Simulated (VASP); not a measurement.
# LiBe (Pm-3m) in VASP: notebook

Runs on LiBe. Level: r2SCAN. Tasks: single point.

Everything below comes from runs of VASP 6.6.1. Logs are shortened: lines on timing, memory, paths and dates and some standing lists are left out, and cuts for length are marked.

**1. The cell of the first run**

Symmetry: Pm-3m, No. 221, cubic system. The conventional cell has a = 2.383 Å, b = 2.383 Å, c = 2.383 Å, α = 90.00°, β = 90.00°, γ = 90.00°. Li (site symmetry m-3m) has 8 Be at 2.06 Å and 6 Li at 2.38 Å within 2.7 Å. Be (site symmetry m-3m) has 8 Li at 2.06 Å and 6 Be at 2.38 Å within 2.7 Å.

**2. Single point, r2SCAN**

The input, POSCAR:

```
LiBe
1.0
    2.3828508581      0.0000000000      0.0000000000
    0.0000000000      2.3828508581      0.0000000000
    0.0000000000      0.0000000000      2.3828508581
Li Be
1 1
Direct
    0.0000000000      0.0000000000      0.0000000000
    0.5000000000      0.5000000000      0.5000000000
```

The input, INCAR.step1:

```
SYSTEM = LiBe
ALGO = Normal ; EDIFF = 1E-4
ENCUT = 520 ; GGA = PE
ISMEAR = 1 ; LASPH = .TRUE.
LCHARG = .FALSE. ; LREAL = .FALSE.
LWAVE = .TRUE. ; NBANDS = 10
NELM = 100 ; PREC = Accurate
SIGMA = 0.1
```

The input, INCAR.step2:

```
SYSTEM = LiBe
ALGO = Normal ; EDIFF = 1E-7
ENCUT = 520 ; ISIF = 2
ISMEAR = 1 ; ISTART = 1
LASPH = .TRUE. ; LCHARG = .FALSE.
LMIXTAU = .TRUE. ; LREAL = .FALSE.
LWAVE = .FALSE. ; METAGGA = R2SCAN
NBANDS = 10 ; NELM = 100
PREC = Accurate ; SIGMA = 0.1
```

The input, KPOINTS:

```
k-points
0
G
  7 7 7
  0 0 0
```

Potentials or basis: VASP PAW PBE potentials, release 64 (Li_sv, Be).

Started as:

```
$ cat potpaw_PBE.64/Li_sv/POTCAR potpaw_PBE.64/Be/POTCAR > POTCAR
$ cp INCAR.step1 INCAR
$ mpirun -np 1 vasp_std > vasp.out
$ cp INCAR.step2 INCAR
$ mpirun -np 1 vasp_std > vasp.out
```

OUTCAR:

```text
SYSTEM = LiBe
   EDIFF = 1E-7
   ENCUT = 520
   ISIF = 2
   ISMEAR = 1
   ISTART = 1
   LASPH = .TRUE.
   LREAL = .FALSE.
   METAGGA = R2SCAN
   NELM = 100
   PREC = Accurate

 ion  position               nearest neighbor table
   1  0.000  0.000  0.000-   2 2.06   2 2.06   2 2.06   2 2.06   2 2.06   2 2.06   2 2.06   2 2.06

   2  0.500  0.500  0.500-   1 2.06   1 2.06   1 2.06   1 2.06   1 2.06   1 2.06   1 2.06   1 2.06

  LATTYP: Found a simple cubic cell.
 ALAT       =     2.3828508581

  Lattice vectors:

 A1 = (   2.3828508581,   0.0000000000,   0.0000000000)
 A2 = (   0.0000000000,   2.3828508581,   0.0000000000)
 A3 = (   0.0000000000,   0.0000000000,   2.3828508581)

Analysis of symmetry for initial positions (statically):
=====================================================================
 Subroutine PRICEL returns:
 Original cell was already a primitive cell.

 Routine SETGRP: Setting up the symmetry group for a
 simple cubic supercell.

 Subroutine GETGRP returns: Found 48 space group operations
 (whereof 48 operations were pure point group operations)
 out of a pool of 48 trial point group operations.

The static configuration has the point symmetry O_h .

Analysis of symmetry for dynamics (positions and initial velocities):
=====================================================================
 Subroutine PRICEL returns:
 Original cell was already a primitive cell.

 Routine SETGRP: Setting up the symmetry group for a
 simple cubic supercell.

 Subroutine GETGRP returns: Found 48 space group operations
 (whereof 48 operations were pure point group operations)
 out of a pool of 48 trial point group operations.

The dynamic configuration has the point symmetry O_h .

 Subroutine INISYM returns: Found 48 space group operations
 (whereof 48 operations are pure point group operations),
 and found     1 'primitive' translations

----------------------------------------------------------------------------------------

                                     Primitive cell

  volume of cell :      13.5298

  direct lattice vectors                    reciprocal lattice vectors
     2.382850858  0.000000000  0.000000000     0.419665375  0.000000000  0.000000000
     0.000000000  2.382850858  0.000000000     0.000000000  0.419665375  0.000000000
     0.000000000  0.000000000  2.382850858     0.000000000  0.000000000  0.419665375

  length of vectors
     2.382850858  2.382850858  2.382850858     0.419665375  0.419665375  0.419665375

  position of ions in fractional coordinates (direct lattice)
[... 82 lines left out ...]
   POTIM  = 0.5000    time-step for ionic-motion
   TEBEG  =    0.0;   TEEND  =   0.0 temperature during run
   PSTRESS=    0.0 pullay stress
   NELECT =       5.0000    total number of electrons
   NUPDOWN=      -1.0000    fix difference up-down
   EMIN   =  10.00;   EMAX   =-10.00  energy-range for DOS
   EFERMI =   0.00;   METHOD = LEGACY
   ISMEAR =     1;   SIGMA  =   0.10  broadening in eV -4-tet -1-fermi 0-gaus
   EFERMI_NEDOS =   21; number of points for ismear=-14 and -15
   IALGO  =     38    algorithm
   IMIX   =      4    mixing-type and parameters
     AMIX     =   0.40;   BMIX     =  1.00
     AMIX_MAG =   1.60;   BMIX_MAG =  1.00
  volume/ion in A,a.u.               =       6.76        45.65
  Fermi-wavevector in a.u.,A,eV,Ry     =   1.174811  2.220071 18.778498  1.380181
  Thomas-Fermi vector in A             =   2.311202
   LORBIT       =      0    0 simple, 1 ext, 2 COOP (PROOUT), +10 PAW based schemes
   METAGGA = R2SCAN    functional components
   LHFCALC =     F    Hartree Fock is set to
   AEXX    =    0.0000 exact exchange contribution
   IVDW    =     0    specifies the selected vdW correction
   LEPSILON=     F    determine dielectric tensor
   LRPA    =     F    only Hartree local field effects (RPA)
 non-spin polarized calculation
 Methfessel and Paxton  Order N= 1 SIGMA  =   0.10
  energy-cutoff  :      520.00
  volume of cell :       13.53
 maximum number of plane-waves:       378
 NGX is ok and might be reduce to    18
   NGX =  9   NGY =  9   NGZ =  9

 number of electron       4.9999992 magnetization

 Free energy of the ion-electron system (eV)
  ---------------------------------------------------
  ext. energy  EPLUGINS =         0.00000000
  ---------------------------------------------------
  free energy    TOTEN  =        -4.81241775 eV

  energy without entropy =       -4.81088756  energy(sigma->0) =       -4.81190768

 E-fermi :   5.9767     XC(G=0): -11.4508

 val. band max:        5.9484330582   @ k =   0.4286   0.2857   0.2857
 cond. band min:       6.5220527969   @ k =   0.4286   0.4286   0.2857
 fundamental gap:      0.5736197387
 Fermi energy:         5.9767296210

 k-point     1 :       0.0000    0.0000    0.0000
  band No.  band energies     occupation
      1     -40.0387      2.00000
      2      -1.9632      2.00000
      3      15.5330      0.00000
      4      15.5330      0.00000
      5      15.5330      0.00000
      6      20.5413      0.00000
      7      20.5413      0.00000
      8      36.4859      0.00000
      9      36.4859      0.00000
     10      36.4859      0.00000
[... 235 lines left out ...]
 k-point    20 :       0.4286    0.4286    0.4286
  band No.  band energies     occupation
      1     -39.7407      2.00000
      2       7.0742     -0.00000
      3       9.0141      0.00000
      4       9.0141      0.00000
      5      13.9810      0.00000
      6      13.9810      0.00000
      7      15.4133      0.00000
      8      20.8907      0.00000
      9      32.6549      0.00000
     10      50.7717      0.00000

------------------------ aborting loop because EDIFF is reached ----------------------------------------

  FORCE on cell =-STRESS in cart. coord.  units (eV):
  Direction    XX          YY          ZZ          XY          YZ          ZX
  --------------------------------------------------------------------------------------
  -------------------------------------------------------------------------------------
  Total        5.2311324      5.2311324      5.2311324      0.0000000      0.0000000     -0.0000000
  in kB      619.4634901    619.4634901    619.4634901      0.0000000      0.0000000     -0.0000000
  external PRESSURE =     619.4634901 kB  Pullay stress =       0.0000000 kB

 VOLUME and BASIS-vectors are now :
 -----------------------------------------------------------------------------
  energy-cutoff  :      520.00
  volume of cell :       13.53
      direct lattice vectors                 reciprocal lattice vectors
     2.382850858  0.000000000  0.000000000     0.419665375  0.000000000  0.000000000
     0.000000000  2.382850858  0.000000000     0.000000000  0.419665375  0.000000000
     0.000000000  0.000000000  2.382850858     0.000000000  0.000000000  0.419665375

 POSITION                                       TOTAL-FORCE (eV/Angst)
 -----------------------------------------------------------------------------------
      0.00000      0.00000      0.00000         0.000000      0.000000      0.000000
      1.19143      1.19143      1.19143         0.000000      0.000000      0.000000
 -----------------------------------------------------------------------------------
    total drift:                                0.000000      0.000000      0.000000

  FREE ENERGIE OF THE ION-ELECTRON SYSTEM (eV)
  ---------------------------------------------------
  free  energy   TOTEN  =        -4.8124177474 eV

  energy  without entropy=       -4.8108875559  energy(sigma->0) =       -4.81190768
```

OUTCAR.step1:

```text
SYSTEM = LiBe
   EDIFF = 1E-4
   ENCUT = 520
   GGA = PE
   ISMEAR = 1
   LASPH = .TRUE.
   LREAL = .FALSE.
[... 475 lines left out ...]
      0.00000      0.00000      0.00000         0.000000      0.000000      0.000000
      1.19143      1.19143      1.19143         0.000000      0.000000      0.000000
 -----------------------------------------------------------------------------------
    total drift:                                0.000000     -0.000000      0.000000

  FREE ENERGIE OF THE ION-ELECTRON SYSTEM (eV)
  ---------------------------------------------------
  free  energy   TOTEN  =        -3.8744551413 eV

  energy  without entropy=       -3.8729249498  energy(sigma->0) =       -3.87394508
```

It took 15 s on 1 thread of Intel Xeon Platinum 8259CL at 2.50GHz (Skylake/Cascade Lake), shared host; peak memory 0.11 GiB.

What came out:

```
Free energy            : -4.8124 eV
Band gap on the k mesh : zero (an odd number of electrons rules out a gap without spin polarisation)
```

Levels at points of the mesh, in eV from the Fermi level:
| k point | band 1 | band 2 | band 3 | band 4 | band 5 | band 6 |
| --- | --- | --- | --- | --- | --- | --- |
| (0.00, 0.00, 0.00) | -46.02 | -7.94 | 9.56 | 9.56 | 9.56 | 14.56 |

Caveat: the k points lie up to 0.38 Å⁻¹ apart, too coarse for converged energies and pressures of a metal; the cutoff is under 1.25 times the usual one of these potentials, so pressure, stress and relaxed cells hold a basis-set (Pulay) error; the PAW data sets were made with another functional, which shifts forces and pressure a little.

**3. Single point, r2SCAN**

This run uses another cell than the first one, of 7.50 Å³/atom.

The input, POSCAR:

```
LiBe
1.0
    2.4659399068      0.0000000000      0.0000000000
    0.0000000000      2.4659399068      0.0000000000
    0.0000000000      0.0000000000      2.4659399068
Li Be
1 1
Direct
    0.0000000000      0.0000000000      0.0000000000
    0.5000000000      0.5000000000      0.5000000000
```

The input, INCAR.step1:

```
SYSTEM = LiBe
ALGO = Normal ; EDIFF = 1E-4
ENCUT = 520 ; GGA = PE
ISMEAR = 1 ; LASPH = .True.
LCHARG = .False. ; LREAL = .False.
LWAVE = .True. ; NBANDS = 10
NELM = 60 ; PREC = Accurate
SIGMA = 0.1
```

The input, INCAR.step2:

```
SYSTEM = LiBe
ALGO = Normal ; EDIFF = 1E-6
ENCUT = 520 ; ISIF = 2
ISMEAR = 1 ; ISTART = 1
LASPH = .True. ; LCHARG = .False.
LMIXTAU = .True. ; LREAL = .False.
LWAVE = .False. ; METAGGA = R2SCAN
NBANDS = 10 ; NELM = 60
PREC = Accurate ; SIGMA = 0.1
```

The input, KPOINTS:

```
k-points
0
Gamma
  7 7 7
  0 0 0
```

Potentials or basis: VASP PAW PBE potentials, release 64 (Li_sv, Be).

Started as:

```
$ cat potpaw_PBE.64/Li_sv/POTCAR potpaw_PBE.64/Be/POTCAR > POTCAR
$ cp INCAR.step1 INCAR
$ mpirun -np 1 vasp_std > vasp.out
$ cp INCAR.step2 INCAR
$ mpirun -np 1 vasp_std > vasp.out
```

Wall time 12 s (1 thread of Intel Xeon Platinum 8259CL at 2.50GHz (Skylake/Cascade Lake), shared host); peak memory 0.11 GiB.

Results (log left out):

| Item | Value |
| --- | --- |
| Free energy | -5.2842 eV |
| Band gap on the k mesh | zero (an odd number of electrons rules out a gap without spin polarisation) |

Levels at points of the mesh, in eV from the Fermi level:
```csv
k point,band 1,band 2,band 3,band 4,band 5,band 6
"(0.00, 0.00, 0.00)",-46.04,-7.81,8.90,8.90,8.90,13.74
```

Caveat: the k points lie up to 0.36 Å⁻¹ apart, too coarse for converged energies and pressures of a metal; the cutoff is under 1.25 times the usual one of these potentials, so pressure, stress and relaxed cells hold a basis-set (Pulay) error; the PAW data sets were made with another functional, which shifts forces and pressure a little.

**4. Single point, r2SCAN**

This run uses another cell than the first one, of 8.66 Å³/atom.

The input, POSCAR:

```
LiBe
1.0
    2.5873262203      0.0000000000      0.0000000000
    0.0000000000      2.5873262203      0.0000000000
    0.0000000000      0.0000000000      2.5873262203
Li Be
1 1
Direct
    0.0000000000      0.0000000000      0.0000000000
    0.5000000000      0.5000000000      0.5000000000
```

The input, INCAR.step1:

```
SYSTEM = LiBe
PREC = Accurate
ENCUT = 520
ISMEAR = 1
SIGMA = 0.1
LREAL = .False.
LASPH = .True.
NELM = 100
NBANDS = 10
GGA = PE
ALGO = Normal
EDIFF = 1E-4
LWAVE = .True.
LCHARG = .False.
```

The input, INCAR.step2:

```
SYSTEM = LiBe
PREC = Accurate
ENCUT = 520
EDIFF = 1E-6
ISMEAR = 1
SIGMA = 0.1
LREAL = .False.
LASPH = .True.
NELM = 100
ALGO = Normal
ISIF = 2
LWAVE = .False.
LCHARG = .False.
METAGGA = R2SCAN
LMIXTAU = .True.
NBANDS = 10
ISTART = 1
```

The input, KPOINTS:

```
regular mesh
0
Gamma
  7 7 7
  0 0 0
```

Started as:

```
$ cat potpaw_PBE.64/Li_sv/POTCAR potpaw_PBE.64/Be/POTCAR > POTCAR
$ cp INCAR.step1 INCAR
$ mpirun -np 1 vasp_std > vasp.out
$ cp INCAR.step2 INCAR
$ mpirun -np 1 vasp_std > vasp.out
```

It took 18 s on 1 thread of Intel Xeon Platinum 8259CL at 2.50GHz (Skylake/Cascade Lake), shared host; peak memory 0.12 GiB.

It converged, with:

| Quantity | Value |
| --- | --- |
| Free energy | -5.7335 eV |
| Band gap on the k mesh | zero (an odd number of electrons rules out a gap without spin polarisation) |

Levels at points of the mesh, in eV from the Fermi level:
```csv
k point,band 1,band 2,band 3,band 4,band 5,band 6
"(0.00, 0.00, 0.00)",-46.21,-7.57,8.04,8.04,8.04,12.68
```

Caveat: the cutoff is under 1.25 times the usual one of these potentials, so pressure, stress and relaxed cells hold a basis-set (Pulay) error; the PAW data sets were made with another functional, which shifts forces and pressure a little.

**5. Summary**

| cell | gap on the mesh (eV) |
| --- | --- |
| a = 2.383 Å, 2 atoms | none |
| a = 2.466 Å, 2 atoms | none |
| a = 2.587 Å, 2 atoms | none |

Alike in all rows: task single point; level r2SCAN; potentials or basis VASP PAW PBE potentials, release 64 (Li_sv, Be); no spin polarisation; k mesh 7 × 7 × 7; cutoff (eV) 520; smearing methfessel-paxton 0.1 eV.

Caveats: some runs use coarse meshes; the cutoff is under 1.25 times the usual one of these potentials, so pressure, stress and relaxed cells hold a basis-set (Pulay) error; the PAW data sets were made with another functional, which shifts forces and pressure a little.

Total energies depend on the potentials used, so only differences within one code and one set of settings carry meaning.
